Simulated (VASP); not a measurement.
Method: PBE GGA, VASP's PBE PAW potentials (set 64) (plane waves; VASP).

A VASP calculation is set up with these files.

POSCAR:
```
Cu, (111) planes slid
1
    2.5526550000     0.0000000000     0.0000000000
   -1.2763280000     2.2106640000     0.0000000000
   -1.1167870000    -0.6447770000    18.7581100000
Cu
9
Direct
  0.0000580000   0.0000290000   0.0001000000
  0.7315400000   0.3657700000   0.1112110000
  0.4630210000   0.7315110000   0.2223220000
  0.1945030000   0.0972510000   0.3334330000
  0.9259840000   0.4629920000   0.4445440000
  0.6574660000   0.8287330000   0.5556560000
  0.3889470000   0.1944740000   0.6667670000
  1.1204290000   0.5602140000   0.7778780000
  0.8519100000   0.9259550000   0.8889890000
```

**INCAR**
```
! general
SYSTEM  = Cu, (111) planes slid
PREC    = Normal
ENCUT   = 400
LREAL   = Auto   ! projection in real space or not
LASPH   = T
SYMPREC = 1E-4

! electronic loop
EDIFF   = 1E-5   ! SCF stop (eV)
NELM    = 100
NELMIN  = 4
ALGO    = Normal
LMAXMIX = 4   ! l cut-off of mixed one-centre charges

! smearing
ISMEAR  = 1
SIGMA   = 0.1

! functional
GGA     = PE   ! PBE

! ions
IBRION  = 2   ! conjugate gradients
NSW     = 0   ! most ionic steps
ISIF    = 2
EDIFFG  = -0.03   ! ionic stop

! output
LWAVE   = T
LCHARG  = F
```

File KPOINTS:
```
Automatic mesh
0
Gamma
14 14 2
0 0 0
```

POTCAR, in this order: Cu (PBE.64 set). Program: vasp_std.

Output

OSZICAR:
```
       N       E                     dE             d eps       ncg     rms          rms(c)
DAV:   1     0.862308410629E+03    0.86231E+03   -0.35307E+04 13772   0.249E+03
DAV:   2     0.781101326672E+02   -0.78420E+03   -0.76409E+03 13452   0.477E+02
DAV:   3    -0.363478884427E+02   -0.11446E+03   -0.10557E+03 13604   0.233E+02
DAV:   4    -0.408116496307E+02   -0.44638E+01   -0.44134E+01 14914   0.668E+01
DAV:   5    -0.408877002420E+02   -0.76051E-01   -0.75988E-01 15545   0.914E+00    0.228E+01
DAV:   6    -0.357070076941E+02    0.51807E+01   -0.84921E+01 14726   0.136E+02    0.111E+01
DAV:   7    -0.334145839168E+02    0.22924E+01   -0.19715E+01 15602   0.128E+02    0.547E+00
DAV:   8    -0.328864268763E+02    0.52816E+00   -0.72612E+00 19482   0.709E+01    0.153E+00
DAV:   9    -0.329178673945E+02   -0.31441E-01   -0.13509E+00 20054   0.231E+01    0.138E+00
DAV:  10    -0.329339880210E+02   -0.16121E-01   -0.64792E-01 14988   0.150E+01    0.120E+00
DAV:  11    -0.329189546201E+02    0.15033E-01   -0.78750E-02 14988   0.485E+00    0.671E-01
DAV:  12    -0.329134245521E+02    0.55301E-02   -0.22073E-02 15573   0.231E+00    0.334E-01
DAV:  13    -0.329123312799E+02    0.10933E-02   -0.67174E-03 15095   0.157E+00    0.157E-01
DAV:  14    -0.329122058320E+02    0.12545E-03   -0.21837E-03 15952   0.591E-01    0.877E-02
DAV:  15    -0.329121232257E+02    0.82606E-04   -0.11485E-03 14652   0.824E-01    0.625E-02
DAV:  16    -0.329120891086E+02    0.34117E-04   -0.24976E-04 18144   0.376E-01    0.346E-02
DAV:  17    -0.329120712963E+02    0.17812E-04   -0.85842E-05 13701   0.238E-01    0.793E-03
DAV:  18    -0.329120752352E+02   -0.39389E-05   -0.56717E-05 12937   0.122E-01
   1 F= -.32912075E+02 E0= -.32912105E+02  d E =0.905903E-04
```

OUTCAR:
```
------------------------ aborting loop because EDIFF is reached ----------------------------------------
  FORCE on cell =-STRESS in cart. coord.  units (eV):
  Direction    XX          YY          ZZ          XY          YZ          ZX
  --------------------------------------------------------------------------------------
  Total        1.7388348      1.5250466      7.2613068      0.1851456      0.3514178      0.6086874
  in kB       26.3187317     23.0828672    109.9060063      2.8023355      5.3190043      9.2129973
  external PRESSURE =      53.1025351 kB  Pullay stress =       0.0000000 kB
  volume of cell :      105.85
      direct lattice vectors                 reciprocal lattice vectors
     2.552655000  0.000000000  0.000000000     0.391748983  0.226176477  0.031097673
    -1.276328000  2.210664000  0.000000000     0.000000000  0.452352777  0.015548830
    -1.116787000 -0.644777000 18.758110000     0.000000000  0.000000000  0.053310275
 POSITION                                       TOTAL-FORCE (eV/Angst)
 -----------------------------------------------------------------------------------
     -0.00000     -0.00000      0.00188         0.302383      0.174581      2.609981
      1.27633      0.73689      2.08611         0.001284      0.000741      0.061976
     -0.00000      1.47378      4.17034        -0.000863     -0.000498      0.002750
      0.00000     -0.00000      6.25457        -0.001168     -0.000675      0.001020
      1.27633      0.73689      8.33881         0.000000      0.000000      0.000000
     -0.00000      1.47378     10.42306         0.001168      0.000675     -0.001020
     -0.00000      0.00000     12.50729         0.000863      0.000498     -0.002750
     -1.27633      0.73689     14.59152        -0.001284     -0.000741     -0.061976
     -0.00000      1.47378     16.67575        -0.302383     -0.174581     -2.609981
 -----------------------------------------------------------------------------------
    total drift:                               -0.000453     -0.000254      0.001150
  FREE ENERGIE OF THE ION-ELECTRON SYSTEM (eV)
  ---------------------------------------------------
  free  energy   TOTEN  =       -32.9120752352 eV

  energy  without entropy=      -32.9121658255  energy(sigma->0) =      -32.91210543
```
(Selected blocks of OUTCAR.)

The cell is a supercell, built from Cu (fcc).
